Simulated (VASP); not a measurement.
# SbPb3N (Pm-3m) in VASP: further runs, part 2 of 2

VASP 6.6.1. Earlier steps stand in the parts before.

## 4. Single point, PBE+D3(BJ)

This run uses another cell than the first one, of 29.85 Å³/atom.

INCAR

```
SYSTEM = SbPb3N
PREC     = Accurate       ! precision mode
ENCUT    = 600            ! plane-wave cutoff, eV
EDIFF    = 1E-6           ! SCF threshold, eV
ISMEAR   = 0              ! smearing method
SIGMA    = 0.05           ! smearing width, eV
LREAL    = .FALSE.        ! projectors in reciprocal space
LASPH    = .TRUE.         ! aspherical terms in the spheres
NELM     = 120            ! most SCF steps
ALGO     = Normal         ! electronic algorithm
ISIF     = 2              ! what is computed and relaxed
LWAVE    = .FALSE.        ! write WAVECAR
LCHARG   = .FALSE.        ! write CHGCAR
GGA      = PE             ! functional
IVDW     = 12             ! dispersion correction
NBANDS   = 34             ! bands
GGA_COMPAT= .FALSE.
```

KPOINTS

```
regular mesh
0
G
  4 4 4
  0 0 0
```

POSCAR

```
SbPb3N
1.0
    5.3041798433      0.0000000000      0.0000000000
    0.0000000000      5.3041798433      0.0000000000
    0.0000000000      0.0000000000      5.3041798433
Sb N Pb
1 1 3
Direct
    0.0000000000      0.0000000000      0.0000000000
    0.5000000000      0.5000000000      0.5000000000
    0.5000000000      0.5000000000      0.0000000000
    0.5000000000      0.0000000000      0.5000000000
    0.0000000000      0.5000000000      0.5000000000
```

Potentials or basis: VASP PAW PBE potentials, release 64 (Sb, N, Pb_d).

Command:

```console
cat potpaw_PBE.64/Sb/POTCAR potpaw_PBE.64/N/POTCAR potpaw_PBE.64/Pb_d/POTCAR > POTCAR
mpirun -np 1 vasp_std > vasp.out
```

OUTCAR:

```text
SYSTEM = SbPb3N
   PREC = Accurate
   ENCUT = 600
   EDIFF = 1E-6
   ISMEAR = 0
   LREAL = .FALSE.
   LASPH = .TRUE.
   NELM = 120
   ISIF = 2
   GGA = PE
   IVDW = 12
 IVDW          = 12

 ion  position               nearest neighbor table
   1  0.000  0.000  0.000-   3 3.75   4 3.75   5 3.75   4 3.75   5 3.75   3 3.75   5 3.75   5 3.75
                             3 3.75   4 3.75   4 3.75   3 3.75
   2  0.500  0.500  0.500-   3 2.65   4 2.65   5 2.65   3 2.65   4 2.65   5 2.65
   3  0.500  0.500  0.000-   2 2.65   2 2.65   4 3.75   5 3.75   1 3.75   4 3.75   5 3.75   1 3.75
                             4 3.75   4 3.75   1 3.75   5 3.75   5 3.75   1 3.75
   4  0.500  0.000  0.500-   2 2.65   2 2.65   3 3.75   5 3.75   1 3.75   3 3.75   1 3.75   3 3.75
                             5 3.75   3 3.75   1 3.75   5 3.75   1 3.75   5 3.75
   5  0.000  0.500  0.500-   2 2.65   2 2.65   3 3.75   4 3.75   1 3.75   3 3.75   1 3.75   4 3.75
                             1 3.75   1 3.75   3 3.75   4 3.75   3 3.75   4 3.75

  LATTYP: Found a simple cubic cell.
 ALAT       =     5.3041798433

  Lattice vectors:

 A1 = (   5.3041798433,   0.0000000000,   0.0000000000)
 A2 = (   0.0000000000,   5.3041798433,   0.0000000000)
 A3 = (   0.0000000000,   0.0000000000,   5.3041798433)

Analysis of symmetry for initial positions (statically):
=====================================================================
 Subroutine PRICEL returns:
 Original cell was already a primitive cell.

 Routine SETGRP: Setting up the symmetry group for a
 simple cubic supercell.

 Subroutine GETGRP returns: Found 48 space group operations
 (whereof 48 operations were pure point group operations)
 out of a pool of 48 trial point group operations.

The static configuration has the point symmetry O_h .

Analysis of symmetry for dynamics (positions and initial velocities):
=====================================================================
 Subroutine PRICEL returns:
 Original cell was already a primitive cell.

 Routine SETGRP: Setting up the symmetry group for a
 simple cubic supercell.

[... 117 lines left out ...]
  Fermi-wavevector in a.u.,A,eV,Ry     =   1.152014  2.176991 18.056781  1.327136
  Thomas-Fermi vector in A             =   2.288668
   LORBIT       =      0    0 simple, 1 ext, 2 COOP (PROOUT), +10 PAW based schemes
   GGA     = PE    functional components
   LHFCALC =     F    Hartree Fock is set to
   AEXX    =    0.0000 exact exchange contribution
   IVDW    =    12    specifies the selected vdW correction
   LEPSILON=     F    determine dielectric tensor
   LRPA    =     F    only Hartree local field effects (RPA)
 non-spin polarized calculation
 Gauss-broadening in eV      SIGMA  =   0.05
  energy-cutoff  :      600.00
  volume of cell :      149.23
 maximum number of plane-waves:      4995
   NGX = 21   NGY = 21   NGZ = 21

 number of electron      52.0000012 magnetization

 Free energy of the ion-electron system (eV)
  ---------------------------------------------------
  ext. energy  EPLUGINS =         0.00000000
  ---------------------------------------------------
  free energy    TOTEN  =       -20.77341291 eV

  energy without entropy =      -20.75941389  energy(sigma->0) =      -20.76641340

 E-fermi :   5.4242     XC(G=0):  -9.4505

 val. band max:        5.4152939124   @ k =   0.5000   0.2500   0.0000
 cond. band min:       5.4385135628   @ k =   0.5000   0.0000   0.0000
 fundamental gap:      0.0232196504
 Fermi energy:         5.4241733070

 k-point     1 :       0.0000    0.0000    0.0000
  band No.  band energies     occupation
      1     -11.7114      2.00000
      2     -11.6258      2.00000
      3     -11.6258      2.00000
      4     -11.6048      2.00000
      5     -11.6048      2.00000
      6     -11.6048      2.00000
[... 359 lines left out ...]
     33       9.9402      0.00000
     34       9.9402      0.00000

------------------------ aborting loop because EDIFF is reached ----------------------------------------

 Edisp (eV)   -1.60917

 E8    (eV) :    -0.7746

  FORCE on cell =-STRESS in cart. coord.  units (eV):
  Direction    XX          YY          ZZ          XY          YZ          ZX
  --------------------------------------------------------------------------------------
  -------------------------------------------------------------------------------------
  Total      -4.44668    -4.44668    -4.44668     0.00000     0.00000     0.00000
  in kB     -47.74106   -47.74106   -47.74106     0.00000     0.00000     0.00000
  external pressure =      -47.74 kB  Pullay stress =        0.00 kB

 VOLUME and BASIS-vectors are now :
 -----------------------------------------------------------------------------
  energy-cutoff  :      600.00
  volume of cell :      149.23
      direct lattice vectors                 reciprocal lattice vectors
     5.304179843  0.000000000  0.000000000     0.188530561  0.000000000  0.000000000
     0.000000000  5.304179843  0.000000000     0.000000000  0.188530561  0.000000000
     0.000000000  0.000000000  5.304179843     0.000000000  0.000000000  0.188530561

 POSITION                                       TOTAL-FORCE (eV/Angst)
 -----------------------------------------------------------------------------------
      0.00000      0.00000      0.00000         0.000000      0.000000      0.000000
      2.65209      2.65209      2.65209         0.000000      0.000000      0.000000
      2.65209      2.65209      0.00000         0.000000      0.000000      0.000000
      2.65209      0.00000      2.65209         0.000000      0.000000      0.000000
      0.00000      2.65209      2.65209         0.000000      0.000000      0.000000
 -----------------------------------------------------------------------------------
    total drift:                                0.000000     -0.000000      0.000000

  FREE ENERGIE OF THE ION-ELECTRON SYSTEM (eV)
  ---------------------------------------------------
  free  energy   TOTEN  =       -22.3825835684 eV

  energy  without entropy=      -22.3685845475  energy(sigma->0) =      -22.37558406
```

It took 3.1 min on 1 thread of AMD EPYC 7R43 (Zen 3), shared host; peak memory 0.24 GiB.

What came out:

```
Free energy                : -22.3826 eV
Pressure                   : -4.8 GPa
Band gap on the k mesh     : zero (bands 26 and 27 overlap by 0.07 eV)
Dispersion energy per atom : -0.322 eV
```

Levels at points of the mesh, in eV from the Fermi level:
```csv
k point,band 24,band 25,band 26,band 27,band 28,band 29
"(0.00, 0.00, 0.00)",-1.15,-1.15,-1.15,1.86,1.86,1.86
"(0.50, 0.00, 0.00)",-1.54,-0.13,0.01,0.31,1.18,1.18
"(0.50, 0.50, 0.00)",-1.18,-0.60,-0.02,-0.02,0.40,0.40
"(0.50, 0.50, 0.50)",0.05,0.05,0.05,0.51,3.14,3.14
```

Caveat: the cell stands under tension; spin-orbit coupling is left out, which moves the levels of the heavy elements.

## 5. The runs side by side

```csv
cell,gap on the mesh (eV),pressure (GPa)
"a = 5.007 Å, 5 atoms",none,-0.1
"a = 4.924 Å, 5 atoms",none,3.0
"a = 5.304 Å, 5 atoms",none,-4.8
```

Alike in all rows: task single point; level PBE+D3(BJ); potentials or basis VASP PAW PBE potentials, release 64 (Sb, N, Pb_d); no spin polarisation; k mesh 4 × 4 × 4; cutoff (eV) 600; smearing gaussian 0.05 eV.

Caveats: spin-orbit coupling is left out, which moves the levels of the heavy elements; the cell stands under pressure (at least some runs); the cell stands under tension (at least some runs).

Total energies depend on the potentials used, so only differences within one code and one set of settings carry meaning.

The gap in the log of VASP goes by the Fermi energy; the results here count the filled bands.